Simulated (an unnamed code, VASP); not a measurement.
# Two plane-wave programs on Ca2TeS

```
S Te Ca
1.0
     2.12839    1.22883    7.01392
    -2.12839    1.22883    7.01392
     0.00000   -2.45765    7.01392
S Te Ca
1 1 2
Direct
  0.00000 0.00000 0.00000
  0.50000 0.50000 0.50000
  0.25833 0.25833 0.25833
  0.74167 0.74167 0.74167
```

The cell was built by a generator and needn't be a form met in nature.

Alike in both runs: task single point; functional PBE; k mesh 6 × 6 × 6; no spin polarisation.

|  | VASP | unnamed code |
| --- | --- | --- |
| version | VASP 6.6.1 | unnamed code |
| potentials or method | VASP PAW PBE potentials, release 64 (S, Te, Ca_sv) | plane waves, PAW |
| plane-wave cutoff (eV) | 520 | 420 |
| occupations | gaussian, width 0.01 eV | fixed |
| valence electrons in the cell | 32 | 42 |

The unnamed code gave:

* gap on the k mesh at the Fermi level (eV): 1.39
* pressure (GPa): 0.3
* largest component of the traceless stress (GPa): 0.06
* rms of the force components (eV/Å): 0.011

Q: What did VASP give for the same quantities?

A: gap on the k mesh at the Fermi level (eV): 1.38; pressure (GPa): 0.4; largest component of the traceless stress (GPa): 0.06; rms of the force components (eV/Å): 0.012.

Atom by atom the forces differ by 0.001 eV/Å (rms over components). The two sets of potentials don't hold the same shells in valence.

Caveats: spin-orbit coupling is left out, which moves the levels of the heavy elements. PBE gaps usually lie below the measured ones, often by a third to a half. A k mesh can miss the band edges.

Cost of the runs:

|  | VASP | unnamed code |
| --- | --- | --- |
| wall time | not given | 4.2 s |
| run on | 1 core | 4 threads |
| processor | Intel Xeon Platinum 8559C (Emerald Rapids) | not recorded |
| launch command | `mpirun -np 1 vasp_std > vasp.out` | `dft run input.yaml --threads 4 --pin off --max-ram 3686MiB --backend cpu --events-out ev --progress --plain --runs-dir out` |

Each time is that of a single run on a shared host, so it is rough. A time includes anything else that the run computed. The unnamed code was a development build. These times show the scale of the cost.
